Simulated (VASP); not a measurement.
Method: MS2 meta-GGA, VASP's PBE PAW potentials (set 64) (plane waves; VASP).

VASP ran on this input.

### INCAR
```
! general
SYSTEM =Cu3Au
PREC   =Accurate
ENCUT  =520
LREAL  =F
LASPH  =T

! electronic loop
EDIFF  =1E-6
NELM   =100
ALGO   =Normal
LMAXMIX=6
LMIXTAU=T

! smearing
ISMEAR =1
SIGMA  =0.1

! functional
METAGGA=MS2

! ions
IBRION =2
NSW    =60
ISIF   =3
EDIFFG =-0.02

! output
LWAVE  =F
LCHARG =F
```

**POSCAR**
```
Cu3Au
1
    3.7147251490     0.0000000000    -0.0000000000
    0.0000000000     3.7147251490     0.0000000000
    0.0000000000     0.0000000000     3.7147251490
Cu Au
3 1
Direct
  0.0000000000   0.5000000000   0.5000000000
  0.5000000000   0.0000000000   0.5000000000
  0.5000000000   0.5000000000   0.0000000000
  0.0000000000   0.0000000000   0.0000000000
```

File KPOINTS:
```
Automatic mesh
0
Gamma
8 8 8
0 0 0
```

POTCAR, in this order: Cu Au (PBE.64 set). Program: vasp_std.

Output of the run:

OSZICAR:
```
       N       E                     dE             d eps       ncg     rms          rms(c)
DAV:   1     0.329609275997E+03    0.32961E+03   -0.19301E+04  1884   0.256E+03
DAV:   2    -0.838586120160E+01   -0.33800E+03   -0.32816E+03  1826   0.428E+02
DAV:   3    -0.412998322736E+02   -0.32914E+02   -0.31213E+02  2554   0.171E+02
DAV:   4    -0.424299401233E+02   -0.11301E+01   -0.11187E+01  2696   0.358E+01
DAV:   5    -0.424395070245E+02   -0.95669E-02   -0.95582E-02  2708   0.296E+00    0.292E+01
DAV:   6    -0.121342044531E+02    0.30305E+02   -0.20024E+02  2156   0.303E+02    0.197E+01
DAV:   7    -0.164827276665E+01    0.10486E+02   -0.43521E+01  2206   0.174E+02    0.508E+00
DAV:   8    -0.156533045485E+01    0.82942E-01   -0.25233E+00  2586   0.207E+01    0.249E+00
DAV:   9    -0.153372416921E+01    0.31606E-01   -0.11446E-01  2260   0.514E+00    0.954E-01
DAV:  10    -0.153037851126E+01    0.33457E-02   -0.90156E-02  2620   0.649E+00    0.656E-01
DAV:  11    -0.153157239914E+01   -0.11939E-02   -0.15411E-01  2584   0.102E+01    0.110E+00
DAV:  12    -0.152695804855E+01    0.46144E-02   -0.65809E-02  2428   0.712E+00    0.543E-02
DAV:  13    -0.152721962902E+01   -0.26158E-03   -0.29873E-03  2704   0.842E-01    0.946E-02
DAV:  14    -0.152739699202E+01   -0.17736E-03   -0.52905E-04  2278   0.386E-01    0.648E-02
DAV:  15    -0.152754931176E+01   -0.15232E-03   -0.16768E-04  2382   0.218E-01    0.497E-02
DAV:  16    -0.152755228035E+01   -0.29686E-05   -0.81234E-05  2784   0.180E-01    0.524E-03
DAV:  17    -0.152754255246E+01    0.97279E-05   -0.71527E-06  1984   0.304E-02    0.262E-03
DAV:  18    -0.152754430103E+01   -0.17486E-05   -0.21082E-07   988   0.845E-03    0.197E-03
DAV:  19    -0.152754496850E+01   -0.66747E-06   -0.53805E-07   968   0.178E-02
   1 F= -.15275450E+01 E0= -.15265305E+01  d E =-.152754E+01
       N       E                     dE             d eps       ncg     rms          rms(c)
DAV:   1    -0.202703499209E+01   -0.49949E+00   -0.80112E+00  1946   0.547E+01    0.586E+00
DAV:   2    -0.175685899542E+01    0.27018E+00   -0.47498E+00  1930   0.548E+01    0.298E+00
DAV:   3    -0.153004784339E+01    0.22681E+00   -0.12197E+00  2004   0.350E+01    0.104E+00
DAV:   4    -0.152473132219E+01    0.53165E-02   -0.66742E-02  2678   0.349E+00    0.717E-01
DAV:   5    -0.152021759638E+01    0.45137E-02   -0.64902E-03  2884   0.178E+00    0.157E-01
DAV:   6    -0.152083549206E+01   -0.61790E-03   -0.29356E-03  2732   0.940E-01    0.167E-01
DAV:   7    -0.152065261085E+01    0.18288E-03   -0.15417E-03  2574   0.105E+00    0.151E-02
DAV:   8    -0.152064945876E+01    0.31521E-05   -0.13115E-04  2666   0.181E-01    0.120E-02
DAV:   9    -0.152060045610E+01    0.49003E-04   -0.11487E-05  2368   0.484E-02    0.121E-02
DAV:  10    -0.152059114705E+01    0.93090E-05   -0.50128E-06  1854   0.331E-02    0.476E-03
DAV:  11    -0.152059429421E+01   -0.31472E-05   -0.11101E-06   938   0.222E-02    0.188E-03
DAV:  12    -0.152059455946E+01   -0.26525E-06   -0.39794E-07   930   0.589E-03
   2 F= -.15205946E+01 E0= -.15193997E+01  d E =0.695041E-02
       N       E                     dE             d eps       ncg     rms          rms(c)
DAV:   1    -0.177382719678E+01   -0.25323E+00   -0.42150E+00  1950   0.409E+01    0.396E+00
DAV:   2    -0.163253966422E+01    0.14129E+00   -0.21045E+00  1936   0.374E+01    0.184E+00
DAV:   3    -0.154050355952E+01    0.92036E-01   -0.51310E-01  2026   0.203E+01    0.873E-01
DAV:   4    -0.153324484446E+01    0.72587E-02   -0.18774E-02  2694   0.298E+00    0.479E-01
DAV:   5    -0.152912847671E+01    0.41164E-02   -0.29808E-03  2840   0.129E+00    0.335E-02
DAV:   6    -0.152939648266E+01   -0.26801E-03   -0.10693E-03  2702   0.401E-01    0.112E-01
DAV:   7    -0.152936237376E+01    0.34109E-04   -0.41715E-04  2768   0.468E-01    0.170E-02
DAV:   8    -0.152938197490E+01   -0.19601E-04   -0.35111E-05  2190   0.519E-02    0.803E-03
DAV:   9    -0.152939601307E+01   -0.14038E-04   -0.12467E-05  1848   0.465E-02    0.546E-03
DAV:  10    -0.152940654057E+01   -0.10527E-04   -0.34725E-06  1220   0.290E-02    0.140E-03
DAV:  11    -0.152940502924E+01    0.15113E-05   -0.31896E-07   920   0.122E-02    0.789E-04
DAV:  12    -0.152940597442E+01   -0.94519E-06   -0.14708E-07   922   0.598E-03
   3 F= -.15294060E+01 E0= -.15283345E+01  d E =-.186101E-02
       N       E                     dE             d eps       ncg     rms          rms(c)
DAV:   1    -0.154075868612E+01   -0.11354E-01   -0.17841E-01  1952   0.828E+00    0.856E-01
DAV:   2    -0.153279940773E+01    0.79593E-02   -0.10110E-01  1926   0.803E+00    0.428E-01
DAV:   3    -0.152916852725E+01    0.36309E-02   -0.25933E-02  2004   0.477E+00    0.169E-01
DAV:   4    -0.152904751988E+01    0.12101E-03   -0.94270E-04  2732   0.542E-01    0.105E-01
DAV:   5    -0.152910974921E+01   -0.62229E-04   -0.13057E-04  2864   0.280E-01    0.957E-03
DAV:   6    -0.152914777717E+01   -0.38028E-04   -0.46700E-05  2744   0.941E-02    0.234E-02
DAV:   7    -0.152914536521E+01    0.24120E-05   -0.22383E-05  2670   0.119E-01    0.235E-03
DAV:   8    -0.152914218580E+01    0.31794E-05   -0.14754E-06   972   0.146E-02    0.195E-03
DAV:   9    -0.152913837250E+01    0.38133E-05   -0.72834E-07   910   0.153E-02    0.102E-03
DAV:  10    -0.152913604646E+01    0.23260E-05   -0.18259E-07   910   0.794E-03    0.166E-04
DAV:  11    -0.152913562543E+01    0.42102E-06   -0.40342E-08   910   0.342E-03
   4 F= -.15291356E+01 E0= -.15280353E+01  d E =-.159066E-02
```

File OUTCAR:
```
------------------------ aborting loop because EDIFF is reached ----------------------------------------
  FORCE on cell =-STRESS in cart. coord.  units (eV):
  Direction    XX          YY          ZZ          XY          YZ          ZX
  --------------------------------------------------------------------------------------
  Total        0.0080049      0.0080049      0.0080049     -0.0000000     -0.0000000     -0.0000000
  in kB        0.2529297      0.2529297      0.2529297     -0.0000000     -0.0000000     -0.0000000
  external PRESSURE =       0.2529297 kB  Pullay stress =       0.0000000 kB
  volume of cell :       50.71
      direct lattice vectors                 reciprocal lattice vectors
     3.701312885 -0.000000000 -0.000000000     0.270174403 -0.000000000  0.000000000
     0.000000000  3.701312885  0.000000000     0.000000000  0.270174403 -0.000000000
    -0.000000000  0.000000000  3.701312885     0.000000000 -0.000000000  0.270174403
 POSITION                                       TOTAL-FORCE (eV/Angst)
 -----------------------------------------------------------------------------------
     -0.00000      1.85066      1.85066         0.000000      0.000000      0.000000
      1.85066      0.00000      1.85066        -0.000000      0.000000      0.000000
      1.85066      1.85066     -0.00000         0.000000     -0.000000      0.000000
      0.00000      0.00000      0.00000        -0.000000     -0.000000      0.000000
 -----------------------------------------------------------------------------------
    total drift:                                0.000000      0.000000      0.000000
  FREE ENERGIE OF THE ION-ELECTRON SYSTEM (eV)
  ---------------------------------------------------
  free  energy   TOTEN  =        -1.5291356254 eV

  energy  without entropy=       -1.5258345362  energy(sigma->0) =       -1.52803526

 reached required accuracy - stopping structural energy minimisation
```
(Selected blocks of OUTCAR.)

CONTCAR:
```
Cu3Au
   1.00000000000000
     3.7013128850657444   -0.0000000000000000   -0.0000000000000000
     0.0000000000000000    3.7013128850657444    0.0000000000000000
    -0.0000000000000000    0.0000000000000000    3.7013128850657444
  Cu              Au
     3     1
Direct
     0.0000000000000000    0.5000000000000000    0.5000000000000000
     0.5000000000000000    0.0000000000000000    0.5000000000000000
     0.5000000000000000    0.5000000000000000    0.0000000000000000
     0.0000000000000000    0.0000000000000000    0.0000000000000000
```

The compound is Cu3Au in the L1_2 structure. This run relaxes it. Symmetry was kept, so distortions that lower it aren't found. The start is the result of an earlier pass.
